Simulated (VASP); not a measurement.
Level of theory: PBE GGA, VASP's PBE PAW potentials (set 64) (plane waves; VASP).

VASP input:

KPOINTS:
```
Automatic mesh
0
Gamma
  4 4 4
0 0 0
```

**POSCAR**
```
Ga6In2P8
1
    0.0000000000     5.6174773476     5.6174773476
    5.6174773476     0.0000000000     5.6174773476
    5.6174773476     5.6174773476     0.0000000000
Ga P In
6 8 2
Direct
  1.0000000000   1.0000000000   1.0000000000
  1.0000000000   1.0000000000   0.5000000000
  1.0000000000   0.5000000000   1.0000000000
  0.5000000000   1.0000000000   0.5000000000
  0.5000000000   0.5000000000   1.0000000000
  0.5000000000   0.5000000000   0.5000000000
  0.1101290210   0.1299569930   0.1299569930
  0.1299569930   0.1101290210   0.6299569930
  0.1299569930   0.6299569930   0.1101290210
  0.1299569930   0.6299569930   0.6299569930
  0.6299569930   0.1299569930   0.1299569930
  0.6299569930   0.1299569930   0.6101290210
  0.6299569930   0.6101290210   0.1299569930
  0.6101290210   0.6299569930   0.6299569930
  1.0000000000   0.5000000000   0.5000000000
  0.5000000000   1.0000000000   1.0000000000
```

INCAR:
```
! general
SYSTEM =Ga6In2P8
PREC   =Accurate
ENCUT  =400
LREAL  =Auto
LASPH  =.TRUE.

! electronic loop
EDIFF  =1E-6
NELM   =100
ALGO   =Normal
LMAXMIX=4

! smearing
ISMEAR =0
SIGMA  =0.05

! functional
GGA    =PE

! output
LWAVE  =.TRUE.
LCHARG =.FALSE.
```

POTCAR, in this order: Ga_d P In_d (PBE.64 set). Program: vasp_std.

What VASP printed:

**OUTCAR**
```
 ion  position               nearest neighbor table
   1  0.000  0.000  0.000-   7 2.40   8 2.40   9 2.40  11 2.40
   2  0.000  0.000  0.500-   8 2.40   7 2.40  10 2.40  12 2.40
   3  0.000  0.500  0.000-   9 2.40   7 2.40  10 2.40  13 2.40
   4  0.500  0.000  0.500-  12 2.40  11 2.40   8 2.40  14 2.40
   5  0.500  0.500  0.000-  13 2.40  11 2.40   9 2.40  14 2.40
   6  0.500  0.500  0.500-  14 2.40  12 2.40  13 2.40  10 2.40
   7  0.110  0.130  0.130-   1 2.40   2 2.40   3 2.40  16 2.53
   8  0.130  0.110  0.630-   2 2.40   1 2.40   4 2.40  15 2.53
   9  0.130  0.630  0.110-   3 2.40   1 2.40   5 2.40  15 2.53
  10  0.130  0.630  0.630-   2 2.40   3 2.40   6 2.40  15 2.53
  11  0.630  0.130  0.130-   1 2.40   4 2.40   5 2.40  16 2.53
  12  0.630  0.130  0.610-   4 2.40   2 2.40   6 2.40  16 2.53
  13  0.630  0.610  0.130-   5 2.40   3 2.40   6 2.40  16 2.53
  14  0.610  0.630  0.630-   6 2.40   5 2.40   4 2.40  15 2.53
  15  0.000  0.500  0.500-  10 2.53   9 2.53   8 2.53  14 2.53
  16  0.500  0.000  0.000-  11 2.53   7 2.53  12 2.53  13 2.53
  LATTYP: Found a face centered cubic cell.
 ALAT       =    11.2349546952
 Subroutine PRICEL returns following result:
  LATTYP: Found a simple cubic cell.
 ALAT       =     5.6174773476
 Subroutine GETGRP returns: Found 24 space group operations
The static configuration has the point symmetry D_2d.
 The point group associated with its full space group is T_d .
The dynamic configuration has the point symmetry D_2d.
 Subroutine INISYM returns: Found 24 space group operations
 Subroutine IBZKPT returns following result:
 Found      8 irreducible k-points:

 Following reciprocal coordinates:
            Coordinates               Weight
  0.000000  0.000000  0.000000      1.000000
  0.250000  0.000000  0.000000      8.000000
  0.500000  0.000000  0.000000      4.000000
  0.250000  0.250000  0.000000      6.000000
  0.500000  0.250000  0.000000     24.000000
 -0.250000  0.250000  0.000000     12.000000
  0.500000  0.500000  0.000000      3.000000
 -0.250000  0.500000  0.250000      6.000000
   k-points           NKPTS =      8   k-points in BZ     NKDIM =      8   number of bands    NBANDS=     86
   number of dos      NEDOS =    301   number of ions     NIONS =     16
   total plane-waves  NPLWV = 157464
   dimension x,y,z NGX =    54 NGY =   54 NGZ =   54
   dimension x,y,z NGXF=   108 NGYF=  108 NGZF=  108
   ions per type =               6   8   2
   PREC   = accura    normal or accurate (medium, high low for compatibility)
   ISTART =      0    job   : 0-new  1-cont  2-samecut
   ICHARG =      2    charge: 1-file 2-atom 10-const
   ISPIN  =      1    spin polarized calculation?
   LNONCOLLINEAR =      F non collinear calculations
   LSORBIT =      F    spin-orbit coupling
   INIWAV =      1    electr: 0-lowe 1-rand  2-diag
   ENCUT  =  400.0 eV  29.40 Ry    5.42 a.u.  12.96 12.96 12.96*2*pi/ulx,y,z
   NELM   =    100;   NELMIN=  2; NELMDL= -5     # of ELM steps
   EDIFF  = 0.1E-05   stopping-criterion for ELM
   LREAL  =      T    real-space projection
   NLSPLINE    = F    spline interpolate recip. space projectors
   LMAXMIX     =    4 max onsite mixed and CHGCAR
   VOSKOWN=      0    Vosko Wilk Nusair interpolation
   EDIFFG = 0.1E-04   stopping-criterion for IOM
   NSW    =      0    number of steps for IOM
   NBLOCK =      1;   KBLOCK =      1    inner block; outer block
   IBRION =     -1    ionic relax: 0-MD 1-quasi-New 2-CG
   NFREE  =      0    steps in history (QN), initial steepest desc. (CG)
   ISIF   =      2    stress and relaxation
   ISYM   =      2    0-nonsym 1-usesym 2-fastsym
   TEIN   =    0.0    initial temperature
   TEBEG  =    0.0;   TEEND  =   0.0 temperature during run
   SMASS  =  -3.00    Nose mass-parameter (am)
   PSTRESS=    0.0 pullay stress
   NELECT =     144.0000    total number of electrons
   EFERMI =   0.00;   METHOD = LEGACY
   ISMEAR =     0;   SIGMA  =   0.05  broadening in eV -4-tet -1-fermi 0-gaus
   IALGO  =     38    algorithm
...
```

### OSZICAR
```
       N       E                     dE             d eps       ncg     rms          rms(c)
DAV:   1     0.144639592681E+04    0.14464E+04   -0.53623E+04  1494   0.198E+03
DAV:   2     0.223536654739E+03   -0.12229E+04   -0.11840E+04  1464   0.589E+02
DAV:   3    -0.458421237415E+02   -0.26938E+03   -0.25321E+03  1594   0.214E+02
DAV:   4    -0.720558603713E+02   -0.26214E+02   -0.25703E+02  1712   0.640E+01
DAV:   5    -0.735672317215E+02   -0.15114E+01   -0.14999E+01  1992   0.160E+01    0.139E+01
DAV:   6    -0.713737475118E+02    0.21935E+01   -0.50088E+00  1978   0.161E+01    0.769E+00
DAV:   7    -0.712232921019E+02    0.15046E+00   -0.23297E+00  1936   0.465E+00    0.312E+00
DAV:   8    -0.712261776567E+02   -0.28856E-02   -0.42712E-01  1842   0.464E+00    0.897E-01
DAV:   9    -0.712203655961E+02    0.58121E-02   -0.60925E-02  1880   0.239E+00    0.510E-01
DAV:  10    -0.712228036846E+02   -0.24381E-02   -0.10368E-02  1924   0.401E-01    0.361E-01
DAV:  11    -0.712233031674E+02   -0.49948E-03   -0.22471E-03  1816   0.343E-01    0.156E-01
DAV:  12    -0.712231124723E+02    0.19070E-03   -0.80547E-04  1682   0.188E-01    0.992E-02
DAV:  13    -0.712231342085E+02   -0.21736E-04   -0.15185E-04  2400   0.384E-02    0.787E-02
DAV:  14    -0.712231407408E+02   -0.65323E-05   -0.16800E-05  1266   0.151E-02    0.400E-02
DAV:  15    -0.712231422717E+02   -0.15309E-05   -0.24350E-06  1160   0.851E-03    0.474E-03
DAV:  16    -0.712231423102E+02   -0.38504E-07   -0.71458E-07   890   0.666E-03
   1 F= -.71223142E+02 E0= -.71223142E+02  d E =-.294294E-15
```

**OUTCAR**
```
------------------------ aborting loop because EDIFF is reached ----------------------------------------
  FORCE on cell =-STRESS in cart. coord.  units (eV):
  Direction    XX          YY          ZZ          XY          YZ          ZX
  --------------------------------------------------------------------------------------
  Total       -0.0636430     -0.0636430     -0.0636430     -0.0000000      0.0000000      0.0000000
  in kB       -0.2876121     -0.2876121     -0.2876121     -0.0000000      0.0000000      0.0000000
  external PRESSURE =      -0.2876121 kB  Pullay stress =       0.0000000 kB
  volume of cell :      354.53
      direct lattice vectors                 reciprocal lattice vectors
     0.000000000  5.617477348  5.617477348    -0.089007925  0.089007925  0.089007925
     5.617477348  0.000000000  5.617477348     0.089007925 -0.089007925  0.089007925
     5.617477348  5.617477348  0.000000000     0.089007925  0.089007925 -0.089007925
 POSITION                                       TOTAL-FORCE (eV/Angst)
 -----------------------------------------------------------------------------------
      0.00000      0.00000      0.00000        -0.000000     -0.000000     -0.000000
      2.80874      2.80874      0.00000        -0.000000     -0.000000     -0.000000
      2.80874      0.00000      2.80874        -0.000000     -0.000000     -0.000000
      2.80874      5.61748      2.80874        -0.000000     -0.000000     -0.000000
      2.80874      2.80874      5.61748        -0.000000     -0.000000     -0.000000
      5.61748      5.61748      5.61748        -0.000000     -0.000000     -0.000000
      1.46006      1.34868      1.34868         0.005796     -0.005796     -0.005796
      4.15742      4.26880      1.34868        -0.005796      0.005796     -0.005796
      4.15742      1.34868      4.26880        -0.005796     -0.005796      0.005796
      7.07754      4.26880      4.26880         0.005796      0.005796      0.005796
      1.46006      4.26880      4.26880         0.005796      0.005796      0.005796
      4.15742      6.96616      4.26880        -0.005796     -0.005796      0.005796
      4.15742      4.26880      6.96616        -0.005796      0.005796     -0.005796
      7.07754      6.96616      6.96616         0.005796     -0.005796     -0.005796
      5.61748      2.80874      2.80874        -0.000000     -0.000000     -0.000000
      0.00000      2.80874      2.80874        -0.000000     -0.000000     -0.000000
 -----------------------------------------------------------------------------------
    total drift:                                0.000022      0.000022      0.000023
  FREE ENERGIE OF THE ION-ELECTRON SYSTEM (eV)
  ---------------------------------------------------
  free  energy   TOTEN  =       -71.2231423102 eV

  energy  without entropy=      -71.2231423102  energy(sigma->0) =      -71.22314231
```
(Selected blocks of OUTCAR.)
